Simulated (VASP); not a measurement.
# SnP3 (Pm-3n) in VASP: single point with PBE

Aim: the single point of SnP3 with PBE.

Program: VASP 6.6.1. These are calculated values, not measurements. Logs are shortened: lines on timing, memory, paths and dates and some standing lists are left out, and cuts for length are marked.

### Step 1. The cell of the first run

The structure is cubic, space group Pm-3n (No. 223). Conventional cell: a = 5.522 Å, b = 5.522 Å, c = 5.522 Å, α = 90.00°, β = 90.00°, γ = 90.00°. Within 4.1 Å of Sn (site symmetry m-3) lie 12 P at 3.09 Å. Within 3.6 Å of P (site symmetry -4m2) lie 10 P at 2.76 to 3.38 Å and 4 Sn at 3.09 Å.

### Step 2. Single point, PBE

The input, INCAR:

```
SYSTEM = SnP3
PREC = Accurate
ENCUT = 500
EDIFF = 1E-6
ISMEAR = 0
SIGMA = 0.1
LREAL = .False.
LASPH = .True.
NELM = 120
ALGO = Normal
ISIF = 2
LWAVE = .False.
LCHARG = .False.
GGA = PE
NBANDS = 39
GGA_COMPAT = .False.
```

The input, KPOINTS:

```
regular mesh
0
Gamma
  4 4 4
  0 0 0
```

The input, POSCAR:

```
SnP3
1.0
    5.5218312498      0.0000000000      0.0000000000
    0.0000000000      5.5218312498      0.0000000000
    0.0000000000      0.0000000000      5.5218312498
Sn P
2 6
Direct
    0.0000000000      0.0000000000      0.0000000000
    0.5000000000      0.5000000000      0.5000000000
    0.0000000000      0.5000000000      0.2500000000
    0.0000000000      0.5000000000      0.7500000000
    0.2500000000      0.0000000000      0.5000000000
    0.7500000000      0.0000000000      0.5000000000
    0.5000000000      0.7500000000      0.0000000000
    0.5000000000      0.2500000000      0.0000000000
```

Potentials or basis: VASP PAW PBE potentials, release 64 (Sn_d, P).

The run is started by

```bash
$ cat potpaw_PBE.64/Sn_d/POTCAR potpaw_PBE.64/P/POTCAR > POTCAR
$ mpirun -np 1 vasp_std > vasp.out
```

OUTCAR:

```text
SYSTEM = SnP3
   PREC = Accurate
   ENCUT = 500
   EDIFF = 1E-6
   ISMEAR = 0
   LREAL = .False.
   LASPH = .True.
   NELM = 120
   ISIF = 2
   GGA = PE

 ion  position               nearest neighbor table
   1  0.000  0.000  0.000-   3 3.09   4 3.09   5 3.09   6 3.09   7 3.09   8 3.09   5 3.09   6 3.09
                             3 3.09   4 3.09   7 3.09   8 3.09
   2  0.500  0.500  0.500-   3 3.09   4 3.09   5 3.09   6 3.09   7 3.09   8 3.09   7 3.09   8 3.09
                             5 3.09   6 3.09   3 3.09   4 3.09
   3  0.000  0.500  0.250-   4 2.76   4 2.76   1 3.09   2 3.09   1 3.09   2 3.09
   4  0.000  0.500  0.750-   3 2.76   3 2.76   1 3.09   2 3.09   1 3.09   2 3.09
   5  0.250  0.000  0.500-   6 2.76   6 2.76   1 3.09   1 3.09   2 3.09   2 3.09
   6  0.750  0.000  0.500-   5 2.76   5 2.76   1 3.09   1 3.09   2 3.09   2 3.09
   7  0.500  0.750  0.000-   8 2.76   8 2.76   1 3.09   2 3.09   2 3.09   1 3.09
   8  0.500  0.250  0.000-   7 2.76   7 2.76   1 3.09   2 3.09   2 3.09   1 3.09

  LATTYP: Found a simple cubic cell.
 ALAT       =     5.5218312498

  Lattice vectors:

 A1 = (   5.5218312498,   0.0000000000,   0.0000000000)
 A2 = (   0.0000000000,   5.5218312498,   0.0000000000)
 A3 = (   0.0000000000,   0.0000000000,   5.5218312498)

Analysis of symmetry for initial positions (statically):
=====================================================================
 Subroutine PRICEL returns:
 Original cell was already a primitive cell.

 Routine SETGRP: Setting up the symmetry group for a
 simple cubic supercell.

 Subroutine GETGRP returns: Found 48 space group operations
 (whereof 24 operations were pure point group operations)
 out of a pool of 48 trial point group operations.

The static configuration has the point symmetry T_h .
 The point group associated with its full space group is O_h .

Analysis of symmetry for dynamics (positions and initial velocities):
=====================================================================
 Subroutine PRICEL returns:
 Original cell was already a primitive cell.

 Routine SETGRP: Setting up the symmetry group for a
 simple cubic supercell.

 Subroutine GETGRP returns: Found 48 space group operations
 (whereof 24 operations were pure point group operations)
 out of a pool of 48 trial point group operations.

The dynamic configuration has the point symmetry T_h .
 The point group associated with its full space group is O_h .

 Subroutine INISYM returns: Found 48 space group operations
 (whereof 24 operations are pure point group operations),
 and found     1 'primitive' translations

----------------------------------------------------------------------------------------

                                     Primitive cell

  volume of cell :     168.3641

  direct lattice vectors                    reciprocal lattice vectors
     5.521831250  0.000000000  0.000000000     0.181099341  0.000000000  0.000000000
     0.000000000  5.521831250  0.000000000     0.000000000  0.181099341  0.000000000
     0.000000000  0.000000000  5.521831250     0.000000000  0.000000000  0.181099341

  length of vectors
     5.521831250  5.521831250  5.521831250     0.181099341  0.181099341  0.181099341

  position of ions in fractional coordinates (direct lattice)
     0.000000000  0.000000000  0.000000000
     0.500000000  0.500000000  0.500000000
     0.000000000  0.500000000  0.250000000
     0.000000000  0.500000000  0.750000000
     0.250000000  0.000000000  0.500000000
     0.750000000  0.000000000  0.500000000
     0.500000000  0.750000000  0.000000000
     0.500000000  0.250000000  0.000000000

  ion indices of the primitive-cell ions
   primitive index   ion index
                 1           1
                 2           2
                 3           3
                 4           4
                 5           5
                 6           6
                 7           7
                 8           8

----------------------------------------------------------------------------------------

 KPOINTS: regular mesh

Automatic generation of k-mesh.
 Grid dimensions read from file:
 generate k-points for:    4    4    4

 Generating k-lattice:

  Cartesian coordinates                     Fractional coordinates (reciprocal lattice)
     0.045274835  0.000000000  0.000000000     0.250000000  0.000000000  0.000000000
     0.000000000  0.045274835  0.000000000     0.000000000  0.250000000  0.000000000
     0.000000000  0.000000000  0.045274835     0.000000000  0.000000000  0.250000000

  Length of vectors
     0.045274835  0.045274835  0.045274835

  Shift w.r.t. Gamma in fractional coordinates (k-lattice)
     0.000000000  0.000000000  0.000000000

 Subroutine IBZKPT returns following result:
 ===========================================

 Found     10 irreducible k-points:

 Following reciprocal coordinates:
            Coordinates               Weight
  0.000000  0.000000  0.000000      1.000000
  0.250000  0.000000  0.000000      6.000000
  0.500000  0.000000  0.000000      3.000000
  0.250000  0.250000  0.000000     12.000000
  0.500000  0.250000  0.000000     12.000000
  0.500000  0.500000  0.000000      3.000000
  0.250000  0.250000  0.250000      8.000000
  0.500000  0.250000  0.250000     12.000000
  0.500000  0.500000  0.250000      6.000000
  0.500000  0.500000  0.500000      1.000000
   k-points           NKPTS =     10   k-points in BZ     NKDIM =     10   number of bands    NBANDS=     39
   number of dos      NEDOS =    301   number of ions     NIONS =      8
   total plane-waves  NPLWV =  64000
   dimension x,y,z NGX =    40 NGY =   40 NGZ =   40
   dimension x,y,z NGXF=    80 NGYF=   80 NGZF=   80
   ions per type =               2   6
   NGX,Y,Z   is equivalent  to a cutoff of  12.04, 12.04, 12.04 a.u.
   NGXF,Y,Z  is equivalent  to a cutoff of  24.09, 24.09, 24.09 a.u.
 SYSTEM =  SnP3
   PREC   = accura    normal or accurate (medium, high low for compatibility)
   ISTART =      0    job   : 0-new  1-cont  2-samecut
   ICHARG =      2    charge: 1-file 2-atom 10-const
   ISPIN  =      1    spin polarized calculation?
   LNONCOLLINEAR =      F non collinear calculations
   LSORBIT =      F    spin-orbit coupling
   LASPH  =      T    aspherical Exc in radial PAW
   ENCUT  =  500.0 eV  36.75 Ry    6.06 a.u.  10.07 10.07 10.07*2*pi/ulx,y,z
   NELM   =    120;   NELMIN=  2; NELMDL= -5     # of ELM steps
   EDIFF  = 0.1E-05   stopping-criterion for ELM
   LREAL  =      F    real-space projection
   EDIFFG = 0.1E-04   stopping-criterion for IOM
   NSW    =      0    number of steps for IOM
   IBRION =     -1    ionic relax: 0-MD 1-quasi-New 2-CG
   NFREE  =      0    steps in history (QN), initial steepest desc. (CG)
   ISIF   =      2    stress and relaxation
   ISYM   =      2    0-nonsym 1-usesym 2-fastsym
   POTIM  = 0.5000    time-step for ionic-motion
   TEBEG  =    0.0;   TEEND  =   0.0 temperature during run
   PSTRESS=    0.0 pullay stress
   NELECT =      58.0000    total number of electrons
   NUPDOWN=      -1.0000    fix difference up-down
   EMIN   =  10.00;   EMAX   =-10.00  energy-range for DOS
   EFERMI =   0.00;   METHOD = LEGACY
   ISMEAR =     0;   SIGMA  =   0.10  broadening in eV -4-tet -1-fermi 0-gaus
   EFERMI_NEDOS =   21; number of points for ismear=-14 and -15
   IALGO  =     38    algorithm
   IMIX   =      4    mixing-type and parameters
     AMIX     =   0.40;   BMIX     =  1.00
     AMIX_MAG =   1.60;   BMIX_MAG =  1.00
  volume/ion in A,a.u.               =      21.05       142.02
  Fermi-wavevector in a.u.,A,eV,Ry     =   1.147628  2.168702 17.919545  1.317049
  Thomas-Fermi vector in A             =   2.284307
   LORBIT       =      0    0 simple, 1 ext, 2 COOP (PROOUT), +10 PAW based schemes
   GGA     = PE    functional components
   LHFCALC =     F    Hartree Fock is set to
   AEXX    =    0.0000 exact exchange contribution
   IVDW    =     0    specifies the selected vdW correction
   LEPSILON=     F    determine dielectric tensor
   LRPA    =     F    only Hartree local field effects (RPA)
 non-spin polarized calculation
 Gauss-broadening in eV      SIGMA  =   0.10
  energy-cutoff  :      500.00
  volume of cell :      168.36
 maximum number of plane-waves:      4337
   NGX = 21   NGY = 21   NGZ = 21

 number of electron      57.9999995 magnetization

 Free energy of the ion-electron system (eV)
  ---------------------------------------------------
  ext. energy  EPLUGINS =         0.00000000
  ---------------------------------------------------
  free energy    TOTEN  =       -33.39632510 eV

  energy without entropy =      -33.34928762  energy(sigma->0) =      -33.37280636

 E-fermi :   6.6537     XC(G=0): -10.3156

 val. band max:        6.6396439303   @ k =   0.5000   0.5000   0.2500
 cond. band min:       6.6853250278   @ k =   0.5000   0.2500   0.2500
 fundamental gap:      0.0456810975
 Fermi energy:         6.6536536939

 k-point     1 :       0.0000    0.0000    0.0000
  band No.  band energies     occupation
      1     -14.6896      2.00000
      2     -14.6896      2.00000
      3     -14.6823      2.00000
      4     -14.6823      2.00000
      5     -14.6810      2.00000
      6     -14.6810      2.00000
[... 31 lines left out ...]
     38      10.4534      0.00000
     39      10.4534      0.00000

 k-point     2 :       0.2500    0.0000    0.0000
  band No.  band energies     occupation
      1     -14.6884      2.00000
      2     -14.6874      2.00000
      3     -14.6833      2.00000
      4     -14.6822      2.00000
      5     -14.6804      2.00000
      6     -14.6804      2.00000
[... 325 lines left out ...]
     38       9.4408      0.00000
     39      10.0551      0.00000

 k-point    10 :       0.5000    0.5000    0.5000
  band No.  band energies     occupation
      1     -14.6822      2.00000
      2     -14.6822      2.00000
      3     -14.6822      2.00000
      4     -14.6822      2.00000
      5     -14.6793      2.00000
      6     -14.6793      2.00000
[... 31 lines left out ...]
     38       9.4075      0.00000
     39       9.4075      0.00000

------------------------ aborting loop because EDIFF is reached ----------------------------------------

  FORCE on cell =-STRESS in cart. coord.  units (eV):
  Direction    XX          YY          ZZ          XY          YZ          ZX
  --------------------------------------------------------------------------------------
  -------------------------------------------------------------------------------------
  Total       -8.7310540     -8.7310540     -8.7310540      0.0000000      0.0000000     -0.0000000
  in kB      -83.0860025    -83.0860025    -83.0860025      0.0000000      0.0000000     -0.0000000
  external PRESSURE =     -83.0860025 kB  Pullay stress =       0.0000000 kB

 VOLUME and BASIS-vectors are now :
 -----------------------------------------------------------------------------
  energy-cutoff  :      500.00
  volume of cell :      168.36
      direct lattice vectors                 reciprocal lattice vectors
     5.521831250  0.000000000  0.000000000     0.181099341  0.000000000  0.000000000
     0.000000000  5.521831250  0.000000000     0.000000000  0.181099341  0.000000000
     0.000000000  0.000000000  5.521831250     0.000000000  0.000000000  0.181099341

 POSITION                                       TOTAL-FORCE (eV/Angst)
 -----------------------------------------------------------------------------------
      0.00000      0.00000      0.00000        -0.000000      0.000000     -0.000000
      2.76092      2.76092      2.76092        -0.000000      0.000000     -0.000000
      0.00000      2.76092      1.38046         0.000000      0.000000     -0.000000
      0.00000      2.76092      4.14137        -0.000000      0.000000     -0.000000
      1.38046      0.00000      2.76092         0.000000      0.000000      0.000000
      4.14137      0.00000      2.76092        -0.000000     -0.000000      0.000000
      2.76092      4.14137      0.00000        -0.000000      0.000000      0.000000
      2.76092      1.38046      0.00000         0.000000     -0.000000     -0.000000
 -----------------------------------------------------------------------------------
    total drift:                               -0.000000      0.000000     -0.000000

  FREE ENERGIE OF THE ION-ELECTRON SYSTEM (eV)
  ---------------------------------------------------
  free  energy   TOTEN  =       -33.3963251023 eV

  energy  without entropy=      -33.3492876210  energy(sigma->0) =      -33.37280636
```

It used 130 s of CPU time on 1 thread of AMD EPYC 7R13 Processor (Zen 3) (shared host).

Results:

| Property | Result |
| --- | --- |
| Free energy | -33.3963 eV |
| Pressure | -8.3 GPa |
| Band gap on the k mesh | zero (band 29 reaches 6.82 eV, above the bottom of band 30 at 5.57 eV) |

Levels at points of the mesh, in eV from the Fermi level:
```tsv
k point	band 27	band 28	band 29	band 30	band 31	band 32	band 33	band 34
(0.00, 0.00, 0.00)	-1.47	-1.47	-1.47	-1.08	0.71	0.71	0.71	3.13
(0.50, 0.00, 0.00)	-0.78	-0.78	-0.63	-0.63	0.55	0.55	1.10	1.10
(0.50, 0.50, 0.00)	-0.65	-0.51	-0.51	0.26	1.18	1.18	1.27	1.27
(0.50, 0.50, 0.50)	-0.08	-0.08	-0.08	-0.08	0.10	0.10	0.10	0.10
```

Caveat: spin-orbit coupling is left out, which moves the levels of the heavy elements.
